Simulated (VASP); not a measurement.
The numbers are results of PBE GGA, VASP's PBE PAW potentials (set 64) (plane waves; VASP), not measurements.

A VASP calculation is set up with these files.

### KPOINTS
```
Automatic mesh
0
Gamma
1 1 1
0 0 0
```

INCAR:
```
ALGO  =  Normal
EDIFF  =  1E-6
ENCUT  =  520
GGA  =  PE
ISMEAR  =  0
ISPIN  =  2
ISYM  =  0
LASPH  =  T
LCHARG  =  F
LORBIT  =  10
LREAL  =  F
LWAVE  =  T
MAGMOM  =  3
NELM  =  100
NUPDOWN  =  3
PREC  =  Normal
SIGMA  =  0.01
SYSTEM  =  P atom
```

File POSCAR:
```
P atom
26.0
  0.4615384615   0.0000000000   0.0000000000
  0.0000000000   0.4807692308   0.0000000000
  0.0000000000   0.0000000000   0.5000000000
P
1
Direct
  0.0000000000   0.0000000000   0.0000000000
```

POTCAR, in this order: P (PBE.64 set). Program: vasp_gam.

The run wrote:

File OSZICAR:
```
       N       E                     dE             d eps       ncg     rms          rms(c)
DAV:   1     0.232718097685E+02    0.23272E+02   -0.63555E+02    32   0.233E+02
DAV:   2     0.766577109732E+01   -0.15606E+02   -0.15606E+02    64   0.287E+01
DAV:   3    -0.154861832936E+01   -0.92144E+01   -0.92144E+01    48   0.226E+01
DAV:   4    -0.185911138370E+01   -0.31049E+00   -0.31049E+00    48   0.611E+00
DAV:   5    -0.185937358968E+01   -0.26221E-03   -0.26221E-03    56   0.205E-01    0.128E+00
DAV:   6    -0.187979751114E+01   -0.20424E-01   -0.93090E-02    48   0.155E+00    0.660E-01
DAV:   7    -0.188436100856E+01   -0.45635E-02   -0.41336E-03    32   0.354E-01    0.330E-01
DAV:   8    -0.188407312461E+01    0.28788E-03   -0.30675E-03    48   0.214E-01    0.230E-01
DAV:   9    -0.188433734038E+01   -0.26422E-03   -0.43633E-04    48   0.944E-02    0.554E-02
DAV:  10    -0.188616625898E+01   -0.18289E-02   -0.86840E-05    40   0.408E-02    0.183E-02
DAV:  11    -0.188653508932E+01   -0.36883E-03   -0.51279E-05    48   0.373E-02    0.824E-03
DAV:  12    -0.188663683703E+01   -0.10175E-03   -0.20073E-05    48   0.297E-02    0.519E-03
DAV:  13    -0.188668846901E+01   -0.51632E-04   -0.13537E-05    32   0.209E-02    0.367E-03
DAV:  14    -0.188666312459E+01    0.25344E-04   -0.15145E-05    32   0.223E-02    0.241E-03
DAV:  15    -0.188676053781E+01   -0.97413E-04   -0.81958E-06    48   0.205E-02    0.177E-03
DAV:  16    -0.188688331330E+01   -0.12278E-03   -0.66301E-06    48   0.887E-03    0.153E-03
DAV:  17    -0.188693727378E+01   -0.53960E-04   -0.54360E-07    32   0.265E-03    0.826E-04
DAV:  18    -0.188695593348E+01   -0.18660E-04   -0.42117E-07    32   0.182E-03    0.304E-04
DAV:  19    -0.188699880658E+01   -0.42873E-04   -0.12429E-06    32   0.354E-03    0.352E-04
DAV:  20    -0.188701618069E+01   -0.17374E-04   -0.15356E-07    32   0.130E-03    0.131E-04
DAV:  21    -0.188702096786E+01   -0.47872E-05   -0.74602E-08    32   0.920E-04    0.830E-05
DAV:  22    -0.188702365287E+01   -0.26850E-05   -0.27639E-08    48   0.582E-04    0.680E-05
DAV:  23    -0.188702434599E+01   -0.69312E-06   -0.74078E-09    32   0.369E-04
   1 F= -.18870243E+01 E0= -.18870243E+01  d E =-.506148E-24  mag=     3.0000
```

File OUTCAR:
```
------------------------ aborting loop because EDIFF is reached ----------------------------------------
  FORCE on cell =-STRESS in cart. coord.  units (eV):
  Direction    XX          YY          ZZ          XY          YZ          ZX
  --------------------------------------------------------------------------------------
  Total       -0.0038740     -0.0040941     -0.0040266      0.0000001     -0.0000000     -0.0000000
  in kB       -0.0031830     -0.0033638     -0.0033083      0.0000001     -0.0000000     -0.0000000
  external PRESSURE =      -0.0032851 kB  Pullay stress =       0.0000000 kB
  volume of cell :     1950.00
      direct lattice vectors                 reciprocal lattice vectors
    12.000000000  0.000000000  0.000000000     0.083333333  0.000000000  0.000000000
     0.000000000 12.500000000  0.000000000     0.000000000  0.080000000  0.000000000
     0.000000000  0.000000000 13.000000000     0.000000000  0.000000000  0.076923077
 POSITION                                       TOTAL-FORCE (eV/Angst)
 -----------------------------------------------------------------------------------
      0.00000      0.00000      0.00000        -0.000000     -0.000000     -0.000000
 -----------------------------------------------------------------------------------
    total drift:                               -0.000000     -0.000000     -0.000000
  FREE ENERGIE OF THE ION-ELECTRON SYSTEM (eV)
  ---------------------------------------------------
  free  energy   TOTEN  =        -1.8870243460 eV

  energy  without entropy=       -1.8870243460  energy(sigma->0) =       -1.88702435

 total charge

# of ion       s       p       d       tot
------------------------------------------
    1        1.152   1.192   0.000   2.344

 magnetization (x)

# of ion       s       p       d       tot
------------------------------------------
    1        0.020   1.192   0.000   1.212
```
(Selected blocks of OUTCAR.)

The atom is in its quartet ground state, with three unpaired 3p electrons.

The cell is a free atom in a box.
